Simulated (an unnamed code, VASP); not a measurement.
Two plane-wave programs on HfBrF3

```
CELL_PARAMETERS angstrom
4.56710 0.00000 0.00000
0.00000 4.56710 0.00000
0.00000 0.00000 4.56710
ATOMIC_POSITIONS crystal
Hf 0.00000 0.00000 0.00000
Br 0.50000 0.50000 0.50000
F 0.50000 0.50000 0.00000
F 0.50000 0.00000 0.50000
F 0.00000 0.50000 0.50000
```

Change from the starting cell: species swapped into the SrTaO3 type (Pm-3m, No. 221).

Alike in both runs: functional PBE; k mesh 4 × 4 × 4; occupations gaussian, width 0.1 eV; no spin polarisation.

The unnamed code relaxed the structure, and its values are those at the end. VASP's run is a single point on that final structure, the one shown.

|  | VASP | unnamed code |
| --- | --- | --- |
| version | VASP 6.6.1 | unnamed code |
| potentials or method | VASP PAW PBE potentials, release 64 (Hf_pv, Br, F) | scalar-relativistic, plane waves, PAW |
| plane-wave cutoff (eV) | 520 | 420 |
| valence electrons in the cell | 38 | 54 |

VASP gave:

* gap on the k mesh at the Fermi level (eV): none
* pressure (GPa): -0.3

Q: What did the unnamed code give for the same quantities?

A: gap on the k mesh at the Fermi level (eV): none; pressure (GPa): 0.1.

A gap of «none» marks a metal or a gap that the smearing closes. The two sets of potentials don't hold the same shells in valence.

The runs have no spin-orbit coupling, so splittings on Hf are missing.

Run times:

|  | unnamed code | VASP |
| --- | --- | --- |
| wall time | 6.2 s | not given |
| run on | 1 thread | 1 core |
| processor | AMD EPYC 9R45 (Zen 5) | AMD EPYC 7R43 (Zen 3) |
| launch command | `dft run input.yaml --threads 1 --pin off --max-ram 2048MiB --backend cpu --events-out ev --progress --plain --runs-dir out` | `mpirun -np 1 vasp_std > vasp.out` |

Each run was timed once on a host shared with other jobs, which can slow it. The unnamed code's time covers its whole relaxation, of 6 steps. The unnamed code was a development build. These times show the scale of the cost.
